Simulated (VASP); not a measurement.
C4SH4: single point with RPBE+D3(BJ)

The system is C4SH4, in a box.

```
CELL_PARAMETERS angstrom
14.65684 0.00000 0.00000
0.00000 15.15684 0.00000
0.00000 0.00000 15.65684
ATOMIC_POSITIONS crystal
C 0.50579 0.50690 0.56312
C 0.45868 0.45103 0.50495
C 0.47334 0.47435 0.42112
C 0.55526 0.57149 0.52242
S 0.54425 0.56401 0.41361
H 0.50334 0.49977 0.63236
H 0.41570 0.39585 0.52410
H 0.44636 0.44377 0.36368
H 0.59733 0.62279 0.55066
```

```yaml
Program: VASP 6.6.1
Task: single point
Functional: RPBE
Dispersion: D3(BJ)
Potentials_or_basis: VASP PAW PBE potentials, release 64 (C, S, H)
Cutoff: 400 eV
k_mesh: 1 × 1 × 1
Occupations: gaussian, width 0.01 eV
Spin: no spin polarisation
Further_INCAR_settings: ALGO = Normal; EDIFF = 1e-06; NBANDS = 23; ISYM = 0
```

The largest force is 0.272 eV/Å and the gap between the frontier levels is 4.49 eV. The dispersion energy per atom is -0.156 eV.

Forces in eV/Å, atoms in the order of the input:
```
C   -0.021 -0.043  0.268
C   -0.127 -0.167  0.028
C   -0.025 -0.024 -0.149
C    0.121  0.158 -0.005
S    0.051  0.071 -0.096
H    0.000  0.002 -0.028
H   -0.001 -0.001 -0.003
H    0.012  0.015  0.018
H   -0.010 -0.012 -0.033
```

Levels at points of the mesh, in eV from the valence-band top:
```
           k point  band 10  band 11  band 12  band 13  band 14  band 15  band 16  band 17
(0.00, 0.00, 0.00)    -3.51    -2.56    -0.39     0.00     4.49     5.22     5.37     5.88
```

It took 80 s on 4 MPI ranks on Intel(R) Xeon(R) Platinum 8559C (Emerald Rapids) (shared host), peak memory 0.63 GiB a rank.

Caveat: the PAW data sets were made with another functional, which shifts forces and pressure a little. A hybrid or GW would open this gap; RPBE tends to underestimate it.
